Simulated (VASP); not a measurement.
Data:

```yaml
crystal:
  lattice:
    - [1.70500, -2.95315, 0.00000]
    - [1.70500, 2.95315, 0.00000]
    - [0.00000, 0.00000, 5.70000]
  atoms:
    - { symbol: Ti, position: [0.00000, 0.00000, 0.00000] }
    - { symbol: S, position: [0.33333, 0.66667, 0.25000] }
    - { symbol: S, position: [0.66667, 0.33333, 0.75000] }
```

The numbers are results of PBEsol GGA, VASP's PBE PAW potentials (set 64) (plane waves; VASP 6.6.1), not measurements. Numerical set-up: 300 eV cut-off, 8×8×4 Γ-centred mesh, Gaussian smearing of 0.20 eV, potentials Ti_sv S.

At this cut-off the stress carries a Pulay error, which pulls relaxed volumes low.

Give the stress tensor in GPa (positive for a compressed cell).

```
-4.27   0.00   0.00
 0.00  -4.27   0.00
 0.00   0.00  -2.71
```
The pressure is its mean diagonal, -3.75 GPa.

The structure is a typed TiS2 crystal (P-3m1). The cell was not relaxed at this level.
